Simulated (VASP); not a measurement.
# Cd2SeS (P-4m2) in VASP: further runs, part 2 of 2

VASP 6.6.1.

## Step 4: Single point, PBE

Input file INCAR:

```
SYSTEM = Cd2SeS
PREC     = Accurate       ! precision mode
ENCUT    = 500            ! plane-wave cutoff, eV
EDIFF    = 1E-6           ! SCF threshold, eV
ISMEAR   = 0              ! smearing method
SIGMA    = 0.05           ! smearing width, eV
LREAL    = .False.        ! projectors in reciprocal space
LASPH    = .True.         ! aspherical terms in the spheres
NELM     = 120            ! most SCF steps
ALGO     = Normal         ! electronic algorithm
ISIF     = 2              ! what is computed and relaxed
LWAVE    = .False.        ! write WAVECAR
LCHARG   = .False.        ! write CHGCAR
GGA      = PE             ! functional
NBANDS   = 26             ! bands
GGA_COMPAT= .False.
```

Input file KPOINTS:

```
Automatic mesh
0
Gamma
  4 4 4
  0 0 0
```

Input file POSCAR:

```
Cd2SeS
1.0
    4.2477477857      0.0000000000      0.0000000000
    0.0000000000      4.2477477857      0.0000000000
    0.0000000000      0.0000000000      6.0010676450
S Cd Se
1 2 1
Direct
    0.0000000000      0.0000000000      0.0000000000
    0.0000000000      0.5000000000      0.7619663871
    0.5000000000      0.0000000000      0.2380336129
    0.5000000000      0.5000000000      0.5000000000
```

Potentials or basis: VASP PAW PBE potentials, release 64 (S, Cd, Se).

The run is started by

```console
> cat potpaw_PBE.64/S/POTCAR potpaw_PBE.64/Cd/POTCAR potpaw_PBE.64/Se/POTCAR > POTCAR
> mpirun -np 1 vasp_std > vasp.out
```

OUTCAR:

```text
SYSTEM = Cd2SeS
   PREC = Accurate
   ENCUT = 500
   EDIFF = 1E-6
   ISMEAR = 0
   LREAL = .False.
   LASPH = .True.
   NELM = 120
   ISIF = 2
   GGA = PE

 ion  position               nearest neighbor table
   1  0.000  0.000  0.000-   2 2.56   3 2.56   2 2.56   3 2.56
   2  0.000  0.500  0.762-   1 2.56   1 2.56   4 2.64   4 2.64
   3  0.500  0.000  0.238-   1 2.56   1 2.56   4 2.64   4 2.64
   4  0.500  0.500  0.500-   2 2.64   3 2.64   3 2.64   2 2.64

  LATTYP: Found a simple tetragonal cell.
 ALAT       =     4.2477477857
[... 713 lines left out ...]
  --------------------------------------------------------------------------------------
  -------------------------------------------------------------------------------------
  Total        1.2458615      1.2458615      1.1462634      0.0000000      0.0000000      0.0000000
  in kB       18.4346283     18.4346283     16.9609059      0.0000000      0.0000000      0.0000000
  external PRESSURE =      17.9433875 kB  Pullay stress =       0.0000000 kB

 VOLUME and BASIS-vectors are now :
 -----------------------------------------------------------------------------
  energy-cutoff  :      500.00
  volume of cell :      108.28
      direct lattice vectors                 reciprocal lattice vectors
     4.247747786  0.000000000  0.000000000     0.235418874  0.000000000  0.000000000
     0.000000000  4.247747786  0.000000000     0.000000000  0.235418874  0.000000000
     0.000000000  0.000000000  6.001067645     0.000000000  0.000000000  0.166637015

 POSITION                                       TOTAL-FORCE (eV/Angst)
 -----------------------------------------------------------------------------------
      0.00000      0.00000      0.00000         0.000000     -0.000000      0.000000
      0.00000      2.12387      4.57261         0.000000     -0.000000      0.011583
      2.12387      0.00000      1.42846        -0.000000     -0.000000     -0.011583
      2.12387      2.12387      3.00053         0.000000      0.000000      0.000000
 -----------------------------------------------------------------------------------
    total drift:                                0.000000      0.000000      0.000000

  FREE ENERGIE OF THE ION-ELECTRON SYSTEM (eV)
  ---------------------------------------------------
  free  energy   TOTEN  =       -11.5754422626 eV

  energy  without entropy=      -11.5754422626  energy(sigma->0) =      -11.57544226
```

OSZICAR:

```text
N       E                     dE             d eps       ncg     rms          rms(c)
DAV:   1     0.230553309420E+03    0.23055E+03   -0.16621E+04   936   0.120E+03
DAV:   2    -0.569875138980E+00   -0.23112E+03   -0.22346E+03  1008   0.306E+02
DAV:   3    -0.124202277538E+02   -0.11850E+02   -0.11777E+02  1160   0.686E+01
DAV:   4    -0.125204995281E+02   -0.10027E+00   -0.10015E+00  1042   0.614E+00
DAV:   5    -0.125215424431E+02   -0.10429E-02   -0.10428E-02  1120   0.634E-01    0.967E+00
DAV:   6    -0.116046453101E+02    0.91690E+00   -0.15538E+00  1136   0.124E+01    0.767E+00
DAV:   7    -0.115768844161E+02    0.27761E-01   -0.59036E-01   998   0.400E+00    0.348E+00
DAV:   8    -0.115760292071E+02    0.85521E-03   -0.64960E-02  1032   0.249E+00    0.459E-01
DAV:   9    -0.115751004144E+02    0.92879E-03   -0.12254E-02  1046   0.123E+00    0.125E-01
DAV:  10    -0.115752620294E+02   -0.16161E-03   -0.99484E-04  1000   0.302E-01    0.886E-02
DAV:  11    -0.115754192154E+02   -0.15719E-03   -0.22598E-04   970   0.858E-02    0.324E-02
DAV:  12    -0.115754391851E+02   -0.19970E-04   -0.43974E-05   974   0.393E-02    0.103E-02
DAV:  13    -0.115754418398E+02   -0.26548E-05   -0.55767E-06  1028   0.127E-02    0.372E-03
DAV:  14    -0.115754422626E+02   -0.42275E-06   -0.17066E-06   788   0.995E-03
   1 F= -.11575442E+02 E0= -.11575442E+02  d E =-.149293E-13
```

Wall time 39 s (1 thread of Intel Xeon 8481C, shared host); peak memory 0.23 GiB.

What came out:

- Free energy: -11.5754 eV
- Pressure: 1.8 GPa
- Largest force: 0.012 eV/Å
- Band gap on the k mesh: 0.76 eV

Forces on the atoms (eV/Å):
```
S    0.000  0.000  0.000
Cd   0.000  0.000  0.012
Cd   0.000  0.000 -0.012
Se   0.000  0.000  0.000
```

Stress tensor (GPa, compression positive):
```
1.84 0.00 0.00
0.00 1.84 0.00
0.00 0.00 1.70
```

Levels at points of the mesh, in eV from the valence-band top:
| k point | band 16 | band 17 | band 18 | band 19 | band 20 | band 21 |
| --- | --- | --- | --- | --- | --- | --- |
| (0.00, 0.00, 0.00) | -0.05 | 0.00 | 0.00 | 0.76 | 3.35 | 3.96 |
| (0.50, 0.00, 0.00) | -1.98 | -1.04 | -0.50 | 3.81 | 3.96 | 5.71 |
| (0.50, 0.50, 0.00) | -1.81 | -1.81 | -1.66 | 3.13 | 3.54 | 3.98 |
| (0.00, 0.00, 0.50) | -1.28 | -0.75 | -0.75 | 3.32 | 3.35 | 4.42 |
| (0.50, 0.00, 0.50) | -0.79 | -0.72 | -0.47 | 2.52 | 2.72 | 6.57 |
| (0.50, 0.50, 0.50) | -2.16 | -2.16 | -2.10 | 5.06 | 5.06 | 5.24 |

Caveat: semilocal functionals underestimate gaps, and a narrow one can read as zero.

## Step 5: Overview

```tsv
smearing	gap on the mesh (eV)	pressure (GPa)	largest force (eV/Å)
gaussian 0.01 eV	0.76	1.8	0.01
fermi-dirac 0.001 eV	0.76	1.8	0.01
gaussian 0.05 eV	0.76	1.8	0.01
```

Alike in all rows: task single point; level PBE; potentials or basis VASP PAW PBE potentials, release 64 (S, Cd, Se); no spin polarisation; cell as given; k mesh 4 × 4 × 4; cutoff (eV) 500.

Caveats: semilocal functionals underestimate gaps, and a narrow one can read as zero.

Total energies depend on the potentials used, so only differences within one code and one set of settings carry meaning.
